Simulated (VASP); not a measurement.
Output of a VASP run:

OSZICAR:
```
       N       E                     dE             d eps       ncg     rms          rms(c)
DAV:   1     0.556321207208E+03    0.55632E+03   -0.23340E+04 14912   0.131E+03
DAV:   2    -0.788467088918E+01   -0.56421E+03   -0.54393E+03 13888   0.494E+02
DAV:   3    -0.386173753408E+02   -0.30733E+02   -0.28022E+02 16640   0.117E+02
DAV:   4    -0.396906710618E+02   -0.10733E+01   -0.10430E+01 14336   0.210E+01
DAV:   5    -0.397223493400E+02   -0.31678E-01   -0.31653E-01 16400   0.370E+00    0.245E+01
DAV:   6    -0.375840950819E+02    0.21383E+01   -0.69726E+00 15352   0.225E+01    0.110E+01
DAV:   7    -0.378762715248E+02   -0.29218E+00   -0.26419E+00 16984   0.174E+01    0.925E+00
DAV:   8    -0.373674285767E+02    0.50884E+00   -0.15779E+00 17120   0.133E+01    0.330E+00
DAV:   9    -0.373539146048E+02    0.13514E-01   -0.63582E-02 16064   0.284E+00    0.147E+00
DAV:  10    -0.373505950270E+02    0.33196E-02   -0.12117E-02 13752   0.155E+00    0.278E-01
DAV:  11    -0.373497435641E+02    0.85146E-03   -0.18218E-03 14272   0.677E-01    0.877E-02
DAV:  12    -0.373497419496E+02    0.16146E-05   -0.29643E-04 14888   0.187E-01    0.422E-02
DAV:  13    -0.373497406438E+02    0.13058E-05   -0.31811E-05 14040   0.743E-02    0.169E-02
DAV:  14    -0.373497409162E+02   -0.27237E-06   -0.31674E-06 12944   0.140E-02
   1 F= -.37349741E+02 E0= -.37327496E+02  d E =-.444890E-01  mag=    -0.0000     0.0000     0.0000
```

OUTCAR:
```
------------------------ aborting loop because EDIFF is reached ----------------------------------------
  FORCE on cell =-STRESS in cart. coord.  units (eV):
  Direction    XX          YY          ZZ          XY          YZ          ZX
  --------------------------------------------------------------------------------------
  Total       -3.6409307     -3.6409307     -3.6872477      0.0000000     -0.0000000      0.0000000
  in kB     -105.0163744   -105.0163744   -106.3523094      0.0000000     -0.0000000      0.0000000
  external PRESSURE =    -105.4616861 kB  Pullay stress =       0.0000000 kB
  volume of cell :       55.55
      direct lattice vectors                 reciprocal lattice vectors
    -1.906780000  1.906780000  3.819485000     0.000000000  0.262222176  0.130907701
     1.906780000 -1.906780000  3.819485000     0.262222176  0.000000000  0.130907701
     1.906780000  1.906780000 -3.819485000     0.262222176  0.262222176  0.000000000
 POSITION                                       TOTAL-FORCE (eV/Angst)
 -----------------------------------------------------------------------------------
      0.00000      0.00000      0.00000        -0.000000      0.000000     -0.000000
     -0.00000      1.90678      1.90974         0.000000     -0.000000      0.000000
      1.90678     -0.00000      1.90974        -0.000000     -0.000000      0.000000
      0.00000      0.00000      3.81948        -0.000000      0.000000     -0.000000
 -----------------------------------------------------------------------------------
    total drift:                                0.000000      0.000000      0.000000
  FREE ENERGIE OF THE ION-ELECTRON SYSTEM (eV)
  ---------------------------------------------------
  free  energy   TOTEN  =       -37.3497409162 eV

  energy  without entropy=      -37.3052519242  energy(sigma->0) =      -37.32749642

 total charge

# of ion       s       p       d       tot
------------------------------------------
    1        0.701   0.670   6.893   8.264
    2        0.410   6.321   7.062  13.793
    3        0.410   6.321   7.062  13.793
    4        0.411   6.316   7.077  13.804
--------------------------------------------------
tot          1.932  19.627  28.095  49.653

 magnetization (x)

# of ion       s       p       d       tot
------------------------------------------
    1        0.000  -0.000  -0.000  -0.000
    2       -0.000  -0.000   0.000  -0.000
    3        0.000   0.000  -0.000  -0.000
    4        0.000   0.000  -0.000   0.000
--------------------------------------------------
tot         -0.000  -0.000  -0.000  -0.000

 magnetization (y)

# of ion       s       p       d       tot
------------------------------------------
    1        0.000   0.000   0.000   0.000
    2        0.000   0.000  -0.000  -0.000
    3        0.000  -0.000   0.000   0.000
    4       -0.000   0.000  -0.000  -0.000
--------------------------------------------------
tot          0.000   0.000   0.000   0.000

 magnetization (z)

# of ion       s       p       d       tot
------------------------------------------
    1        0.000   0.000  -0.000   0.000
    2        0.000   0.000   0.000   0.000
    3        0.000   0.000   0.000   0.000
    4        0.000   0.000   0.000   0.000
--------------------------------------------------
tot          0.000   0.000   0.000   0.000

...
```
(Selected blocks of OUTCAR.)

File POSCAR:
```
IrRh3
1
   -1.9067800000     1.9067800000     3.8194850000
    1.9067800000    -1.9067800000     3.8194850000
    1.9067800000     1.9067800000    -3.8194850000
Ir Rh
1 3
Direct
  0.0000000000   0.0000000000   0.0000000000
  0.7500000000   0.2500000000   0.5000000000
  0.2500000000   0.7500000000   0.5000000000
  0.5000000000   0.5000000000   0.0000000000
```

Question: Reconstruct the remaining input files.

Answer: One answer among several that fit: the input of the run itself, LDA (Ceperley-Alder, Perdew-Zunger) with spin-orbit coupling, plane waves, VASP's LDA PAW potentials (set 64).

### INCAR
```
! general
SYSTEM        = IrRh3
PREC          = Accurate
ENCUT         = 300
LREAL         = .FALSE.
LASPH         = .TRUE.

! electronic loop
EDIFF         = 1E-6
NELM          = 100
ALGO          = Normal
LMAXMIX       = 6

! smearing
ISMEAR        = 0
SIGMA         = 0.136

! functional
GGA_COMPAT    = .FALSE.

! spin
MAGMOM        = 12*0.0
LSORBIT       = .TRUE.
LNONCOLLINEAR = .TRUE.

! ions
ISIF          = 2

! output
LWAVE         = .FALSE.
LCHARG        = .FALSE.
LORBIT        = 11
```

KPOINTS:
```
Automatic mesh
0
gamma
 10 10 10
```

POTCAR, in this order: Ir Rh_pv (LDA.64 set). Program: vasp_ncl.

At this cut-off the stress carries a Pulay error, which pulls relaxed volumes low.

The structure comes from a computed database's IrRh3 entry; how it stands against other phases isn't given here. The cell was not relaxed at this level. The run is one of a series of settings (GGA_COMPAT = .FALSE., LNONCOLLINEAR = .TRUE., LSORBIT = .TRUE., MAGMOM = 0.0 0.0 0.0 0.0 0.0 0.0 0.0 0.0 0.0 0.0 0.0 0.0, program vasp_ncl against the base run), some of them coarse on purpose.
